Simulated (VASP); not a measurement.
# B2C (P-4m2) in VASP: further runs

Runs on B2C. Level: PBE. Tasks: relaxation of cell and atoms.

Everything below comes from runs of VASP 6.6.1. Logs are shortened: lines on timing, memory, paths and dates and some standing lists are left out, and cuts for length are marked.

**1. The structure**

It takes space group P-4m2 (No. 115, tetragonal). The conventional cell has a = 2.713 Å, b = 2.713 Å, c = 4.023 Å, α = 90.00°, β = 90.00°, γ = 90.00°. B (site symmetry 2mm) is surrounded by 2 C at 1.76 Å. C (site symmetry -4m2) has 4 B at 1.76 Å as nearest neighbours.

The cell was built by a generator and needn't be a form met in nature.

**2. Relaxation of cell and atoms, PBE**

The input, INCAR:

```
SYSTEM = B2C
PREC     = Normal         ! precision mode
ENCUT    = 520            ! plane-wave cutoff, eV
EDIFF    = 1E-4           ! SCF threshold, eV
ISMEAR   = 0              ! smearing method
SIGMA    = 0.15           ! smearing width, eV
LREAL    = .FALSE.        ! projectors in reciprocal space
LASPH    = .TRUE.         ! aspherical terms in the spheres
NELM     = 60             ! most SCF steps
ALGO     = Fast           ! electronic algorithm
ISIF     = 3              ! what is computed and relaxed
LWAVE    = .FALSE.        ! write WAVECAR
LCHARG   = .FALSE.        ! write CHGCAR
GGA      = PE             ! functional
IBRION   = 2              ! ionic algorithm
NSW      = 24             ! ionic steps
EDIFFG   = -0.08          ! ionic threshold
KPAR     = 2
```

The input, KPOINTS:

```
Automatic mesh
0
G
  8 8 5
  0 0 0
```

The input, POSCAR:

```
B2C
1.0
    2.7130467900      0.0000000000      0.0000000000
    0.0000000000      2.7130467900      0.0000000000
    0.0000000000      0.0000000000      4.0228448200
B C
2 1
Direct
    0.5000000000      0.0000000000      0.7777620000
    0.0000000000      0.5000000000      0.2222380000
    0.0000000000      0.0000000000      0.5000000000
```

Potentials or basis: VASP PAW PBE potentials, release 64 (B, C).

Run with:

```bash
$ cat potpaw_PBE.64/B/POTCAR potpaw_PBE.64/C/POTCAR > POTCAR
$ mpirun -np 2 vasp_std > vasp.out
```

OUTCAR:

```text
SYSTEM = B2C
   PREC = Normal
   ENCUT = 520
   EDIFF = 1E-4
   ISMEAR = 0
   LREAL = .FALSE.
   LASPH = .TRUE.
   NELM = 60
   ISIF = 3
   GGA = PE
   IBRION = 2
   NSW = 24
   EDIFFG = -0.08

 ion  position               nearest neighbor table
   1  0.500  0.000  0.778-   3 1.76   3 1.76
   2  0.000  0.500  0.222-   3 1.76   3 1.76
   3  0.000  0.000  0.500-   1 1.76   2 1.76   2 1.76   1 1.76

  LATTYP: Found a simple tetragonal cell.
 ALAT       =     2.7130467900
 C/A-ratio  =     1.4827775307

  Lattice vectors:

 A1 = (   2.7130467900,   0.0000000000,   0.0000000000)
 A2 = (   0.0000000000,   2.7130467900,   0.0000000000)
 A3 = (   0.0000000000,   0.0000000000,   4.0228448200)

Analysis of symmetry for initial positions (statically):
=====================================================================
 Subroutine PRICEL returns:
 Original cell was already a primitive cell.

 Routine SETGRP: Setting up the symmetry group for a
 simple tetragonal supercell.

 Subroutine GETGRP returns: Found  8 space group operations
 (whereof  8 operations were pure point group operations)
 out of a pool of 16 trial point group operations.

The static configuration has the point symmetry D_2d.

Analysis of symmetry for dynamics (positions and initial velocities):
=====================================================================
 Subroutine PRICEL returns:
 Original cell was already a primitive cell.

 Routine SETGRP: Setting up the symmetry group for a
 simple tetragonal supercell.

 Subroutine GETGRP returns: Found  8 space group operations
 (whereof  8 operations were pure point group operations)
 out of a pool of 16 trial point group operations.

The dynamic configuration has the point symmetry D_2d.

 Subroutine INISYM returns: Found  8 space group operations
 (whereof  8 operations are pure point group operations),
 and found     1 'primitive' translations

----------------------------------------------------------------------------------------

                                     Primitive cell

  volume of cell :      29.6106

  direct lattice vectors                    reciprocal lattice vectors
     2.713046790  0.000000000  0.000000000     0.368589294  0.000000000  0.000000000
     0.000000000  2.713046790  0.000000000     0.000000000  0.368589294  0.000000000
     0.000000000  0.000000000  4.022844820     0.000000000  0.000000000  0.248580307

  length of vectors
     2.713046790  2.713046790  4.022844820     0.368589294  0.368589294  0.248580307

  position of ions in fractional coordinates (direct lattice)
     0.500000000  0.000000000  0.777762000
     0.000000000  0.500000000  0.222238000
     0.000000000  0.000000000  0.500000000

  ion indices of the primitive-cell ions
   primitive index   ion index
                 1           1
                 2           2
                 3           3

----------------------------------------------------------------------------------------

 KPOINTS: Automatic mesh

Automatic generation of k-mesh.
 Grid dimensions read from file:
 generate k-points for:    8    8    5

 Generating k-lattice:

  Cartesian coordinates                     Fractional coordinates (reciprocal lattice)
     0.046073662  0.000000000  0.000000000     0.125000000  0.000000000  0.000000000
     0.000000000  0.046073662  0.000000000     0.000000000  0.125000000  0.000000000
     0.000000000  0.000000000  0.049716061     0.000000000  0.000000000  0.200000000

  Length of vectors
     0.046073662  0.046073662  0.049716061

  Shift w.r.t. Gamma in fractional coordinates (k-lattice)
     0.000000000  0.000000000  0.000000000

 Subroutine IBZKPT returns following result:
 ===========================================

 Found     45 irreducible k-points:

 Following reciprocal coordinates:
            Coordinates               Weight
  0.000000  0.000000  0.000000      1.000000
  0.125000  0.000000  0.000000      4.000000
  0.250000  0.000000  0.000000      4.000000
  0.375000  0.000000  0.000000      4.000000
  0.500000  0.000000  0.000000      2.000000
  0.125000  0.125000  0.000000      4.000000
[... 16 lines left out ...]
  0.375000  0.125000  0.200000     16.000000
  0.500000  0.125000  0.200000      8.000000
 [... further k-points ...]
   k-points           NKPTS =     45   k-points in BZ     NKDIM =     45   number of bands    NBANDS=      9
   number of dos      NEDOS =    301   number of ions     NIONS =      3
   total plane-waves  NPLWV =   6144
   dimension x,y,z NGX =    16 NGY =   16 NGZ =   24
   dimension x,y,z NGXF=    32 NGYF=   32 NGZF=   48
   ions per type =               2   1
   NGX,Y,Z   is equivalent  to a cutoff of   9.80,  9.80,  9.92 a.u.
   NGXF,Y,Z  is equivalent  to a cutoff of  19.61, 19.61, 19.84 a.u.
 SYSTEM =  B2C
   PREC   = normal    normal or accurate (medium, high low for compatibility)
   ISTART =      0    job   : 0-new  1-cont  2-samecut
   ICHARG =      2    charge: 1-file 2-atom 10-const
   ISPIN  =      1    spin polarized calculation?
   LNONCOLLINEAR =      F non collinear calculations
   LSORBIT =      F    spin-orbit coupling
   LASPH  =      T    aspherical Exc in radial PAW
   ENCUT  =  520.0 eV  38.22 Ry    6.18 a.u.   5.04  5.04  7.48*2*pi/ulx,y,z
   NELM   =     60;   NELMIN=  2; NELMDL= -5     # of ELM steps
   EDIFF  = 0.1E-03   stopping-criterion for ELM
   LREAL  =      F    real-space projection
   EDIFFG = -.8E-01   stopping-criterion for IOM
   NSW    =     24    number of steps for IOM
   IBRION =      2    ionic relax: 0-MD 1-quasi-New 2-CG
   NFREE  =      1    steps in history (QN), initial steepest desc. (CG)
   ISIF   =      3    stress and relaxation
   ISYM   =      2    0-nonsym 1-usesym 2-fastsym
   POTIM  = 0.5000    time-step for ionic-motion
   TEBEG  =    0.0;   TEEND  =   0.0 temperature during run
   PSTRESS=    0.0 pullay stress
   NELECT =      10.0000    total number of electrons
   NUPDOWN=      -1.0000    fix difference up-down
   EMIN   =  10.00;   EMAX   =-10.00  energy-range for DOS
   EFERMI =   0.00;   METHOD = LEGACY
   ISMEAR =     0;   SIGMA  =   0.15  broadening in eV -4-tet -1-fermi 0-gaus
   EFERMI_NEDOS =   21; number of points for ismear=-14 and -15
   IALGO  =     68    algorithm
   IMIX   =      4    mixing-type and parameters
     AMIX     =   0.40;   BMIX     =  1.00
     AMIX_MAG =   1.60;   BMIX_MAG =  1.00
  volume/ion in A,a.u.               =       9.87        66.61
  Fermi-wavevector in a.u.,A,eV,Ry     =   1.140054  2.154390 17.683817  1.299724
  Thomas-Fermi vector in A             =   2.276757
   LORBIT       =      0    0 simple, 1 ext, 2 COOP (PROOUT), +10 PAW based schemes
   GGA     = PE    functional components
   LHFCALC =     F    Hartree Fock is set to
   AEXX    =    0.0000 exact exchange contribution
   IVDW    =     0    specifies the selected vdW correction
   LEPSILON=     F    determine dielectric tensor
   LRPA    =     F    only Hartree local field effects (RPA)
 conjugate gradient relaxation of ions
 non-spin polarized calculation
 RMM-DIIS sequential band-by-band and
 Gauss-broadening in eV      SIGMA  =   0.15
  energy-cutoff  :      520.00
  volume of cell :       29.61
 maximum number of plane-waves:       813
   NGX = 11   NGY = 11   NGZ = 15

--------------------------------------- Ionic step        1  -------------------------------------------

 number of electron      10.0000003 magnetization

 Free energy of the ion-electron system (eV)
  ---------------------------------------------------
  ext. energy  EPLUGINS =         0.00000000
  ---------------------------------------------------
  free energy    TOTEN  =       -17.90062065 eV

  energy without entropy =      -17.88967052  energy(sigma->0) =      -17.89514558

------------------------ aborting loop because EDIFF is reached ----------------------------------------

  FORCE on cell =-STRESS in cart. coord.  units (eV):
  Direction    XX          YY          ZZ          XY          YZ          ZX
  --------------------------------------------------------------------------------------
  -------------------------------------------------------------------------------------
  Total       -4.4965533     -4.4965533    -13.5138907      0.0000000      0.0000000      0.0000000
  in kB     -243.3002065   -243.3002065   -731.2117106      0.0000000      0.0000000      0.0000000
  external PRESSURE =    -405.9373746 kB  Pullay stress =       0.0000000 kB
[... 207 lines left out ...]
  energy  without entropy=      -20.1534853630  energy(sigma->0) =      -20.15452261

--------------------------------------- Ionic step        7  -------------------------------------------

 number of electron      10.0000001 magnetization

 Free energy of the ion-electron system (eV)
  ---------------------------------------------------
  ext. energy  EPLUGINS =         0.00000000
  ---------------------------------------------------
  free energy    TOTEN  =       -20.15610127 eV

  energy without entropy =      -20.15384028  energy(sigma->0) =      -20.15497077

 E-fermi :   5.8628     XC(G=0): -11.6148

 val. band max:        5.7840511485   @ k =   0.5000   0.5000   0.4000
 cond. band min:       6.0140174078   @ k =   0.5000   0.0000   0.0000
 fundamental gap:      0.2299662593
 Fermi energy:         5.8628126442

 k-point     1 :       0.0000    0.0000    0.0000
  band No.  band energies     occupation
      1     -10.6555      2.00000
      2       1.3075      2.00000
      3       1.5332      2.00000
      4       2.4137      2.00000
      5       2.4137      2.00000
      6      12.2157      0.00000
      7      12.8535      0.00000
      8      13.5880      0.00000
      9      13.5881      0.00000
[... 265 lines left out ...]
 k-point    24 :       0.5000    0.1250    0.2000
  band No.  band energies     occupation
      1      -7.4808      2.00000
      2      -4.0831      2.00000
      3       0.5391      2.00000
      4       3.0704      2.00000
      5       3.7472      2.00000
      6       8.0469      0.00000
      7       9.4215      0.00000
      8      11.8693      0.00000
      9      16.7622      0.00000

 [... further k-points ...]

------------------------ aborting loop because EDIFF is reached ----------------------------------------

  FORCE on cell =-STRESS in cart. coord.  units (eV):
  Direction    XX          YY          ZZ          XY          YZ          ZX
  --------------------------------------------------------------------------------------
  -------------------------------------------------------------------------------------
  Total       -0.1687070     -0.1687070     -0.1970204      0.0000000     -0.0000000     -0.0000000
  in kB      -11.7147082    -11.7147082    -13.6807361      0.0000000     -0.0000000     -0.0000000
  external PRESSURE =     -12.3700508 kB  Pullay stress =       0.0000000 kB
[... 18 lines left out ...]
  FREE ENERGIE OF THE ION-ELECTRON SYSTEM (eV)
  ---------------------------------------------------
  free  energy   TOTEN  =       -20.1561012716 eV

  energy  without entropy=      -20.1538402780  energy(sigma->0) =      -20.15497077

 reached required accuracy - stopping structural energy minimisation
```

Wall time 16 s (2 MPI ranks of AMD EPYC 7R13 (Zen 3), shared host); peak memory 0.1 GiB.

What came out:

```yaml
Free_energy: -20.1561 eV
Relaxed_volume: 7.69 Å³/atom
Relaxed_cell: a = 2.663 Å, b = 2.663 Å, c = 3.253 Å, α = 90.00°, β = 90.00°, γ = 90.00°
Space_group_after_relaxing_to_0.05_Å: P-4m2 (No. 115)
Energy_gained_by_relaxing: 751.8 meV/atom
Ionic_steps: 7
Pressure_after_relaxing: -1.2 GPa
Largest_force_after_relaxing: 0.040 eV/Å
Band_gap_on_the_k_mesh: none (metal or under the smearing width)
```

Forces on the atoms (eV/Å):
```
B    0.000  0.000 -0.040
B    0.000  0.000  0.040
C    0.000  0.000  0.000
```

The path:
```tsv
step	energy change (eV)	largest force (eV/Å)	pressure (GPa)	volume (Å³)
1	0.0000	3.3488	-40.59	29.61
2	-1.7488	2.3799	49.49	19.95
3	-2.1258	0.1157	8.91	22.18
4	-2.2543	0.1608	0.55	22.97
5	-2.2550	0.1394	1.05	22.92
6	-2.2549	0.1452	0.95	22.93
7	-2.2555	0.0405	-1.24	23.07
```

Final structure:
```xyz
3
Lattice="2.6632 0.0000 0.0000 0.0000 2.6632 0.0000 0.0000 0.0000 3.2531" Properties=species:S:1:pos:R:3 pbc="T T T"
B     1.3316    2.6632    2.4353
B     0.0000    1.3316    0.8178
C     0.0000    0.0000    1.6266
```

Levels at points of the mesh, in eV from the Fermi level:
```csv
k point,band 1,band 2,band 3,band 4,band 5,band 6,band 7,band 8,band 9
"(0.00, 0.00, 0.00)",-16.52,-4.56,-4.33,-3.45,-3.45,6.35,6.99,7.73,7.73
"(0.50, 0.00, 0.00)",-13.84,-10.54,-3.56,-1.99,-0.38,0.15,3.51,5.68,9.58
"(0.50, 0.50, 0.00)",-11.73,-7.63,-7.63,-4.24,-3.15,2.33,2.33,5.72,8.06
```

Caveat: the volume moved by over 15 % at a fixed basis, so the end points are rough; the relaxation stopped at a loose force limit of 0.08 eV/Å, so its end isn't a converged minimum.

**3. Relaxation of cell and atoms, PBE**

INCAR is that of step 2.

The input, KPOINTS:

```
Automatic mesh
0
G
  7 7 2
  0 0 0
```

The input, POSCAR:

```
B2C
1.0
    2.9374204700      0.0000000000      0.0000000000
   -1.4687102300      2.5438807500      0.0000000000
    0.0000000000      0.0000000000      8.0516133600
B C
4 2
Direct
    0.0000000000      0.0000000000      0.1091853900
    0.0000000000      0.0000000000      0.6091853900
    0.3333333300      0.6666666700      0.3908264600
    0.6666666700      0.3333333300      0.8908264600
    0.6666666700      0.3333333300      0.4999861400
    0.3333333300      0.6666666700      0.9999861400
```

Potentials or basis: VASP PAW PBE potentials, release 64 (B, C).

Run with:

```bash
$ cat potpaw_PBE.64/B/POTCAR potpaw_PBE.64/C/POTCAR > POTCAR
$ mpirun -np 2 vasp_std > vasp.out
```

Wall time 46 s (2 MPI ranks of AMD EPYC 7R13 (Zen 3), shared host); peak memory 0.11 GiB.

Results (log left out):

| Item | Value |
| --- | --- |
| Free energy | -37.9578 eV |
| Relaxed volume | 6.46 Å³/atom |
| Relaxed cell | a = 2.588 Å, b = 2.588 Å, c = 6.684 Å, α = 90.00°, β = 90.00°, γ = 120.00° |
| Space group after relaxing (to 0.05 Å) | P6_3mc (No. 186) |
| Energy gained by relaxing | 610.7 meV/atom |
| Ionic steps | 12 |
| Pressure after relaxing | 0.1 GPa |
| Largest force after relaxing | 0.039 eV/Å |
| Band gap on the k mesh | none (metal or under the smearing width) |

Forces in eV/Å, atoms in the order of the input:
```
B    0.000  0.000  0.039
B    0.000  0.000  0.039
B    0.000  0.000 -0.003
B    0.000  0.000 -0.003
C    0.000  0.000 -0.036
C    0.000  0.000 -0.036
```

Stress tensor (GPa, compression positive):
```
 0.30  0.00  0.00
 0.00  0.30  0.00
 0.00  0.00 -0.15
```

Step by step:
```tsv
step	energy change (eV)	largest force (eV/Å)	pressure (GPa)	volume (Å³)
1	0.0000	1.7660	-42.76	60.17
2	-2.8358	2.0596	28.10	39.69
3	-3.2816	0.7618	-3.21	43.89
4	-3.2805	0.8423	-1.41	43.60
5	-3.4006	0.5700	-0.78	42.42
6	-3.6045	0.3348	4.72	38.96
7	-3.6213	0.2162	-5.70	39.54
8	-3.6494	0.2631	-1.43	39.29
9	-3.6604	0.1545	0.01	38.94
10	-3.6618	0.1639	1.11	38.72
11	-3.6624	0.1146	-0.65	38.81
12	-3.6645	0.0387	0.15	38.77
```

Final structure:
```
B C
1.0
     2.58807    0.00000    0.00000
    -1.29404    2.24134    0.00000
     0.00000    0.00000    6.68408
B C
4 2
Direct
  0.00000 0.00000 0.12115
  0.00000 0.00000 0.62115
  0.33333 0.66667 0.37766
  0.66667 0.33333 0.87766
  0.66667 0.33333 0.50118
  0.33333 0.66667 0.00118
```

Levels at points of the mesh, in eV from the Fermi level:
| k point | band 8 | band 9 | band 10 | band 11 | band 12 | band 13 |
| --- | --- | --- | --- | --- | --- | --- |
| (0.00, 0.00, 0.00) | -0.90 | -0.90 | 2.09 | 3.36 | 3.36 | 4.38 |
| (0.00, 0.00, 0.50) | -1.02 | -1.02 | -1.02 | 3.81 | 3.81 | 3.81 |

Caveat: the k mesh is coarse (spacing up to 0.39 Å⁻¹), so the values aren't converged; the volume moved by over 15 % at a fixed basis, so the end points are rough; the relaxation stopped at a loose force limit of 0.08 eV/Å, so its end isn't a converged minimum.

[end of part 1 of 2]
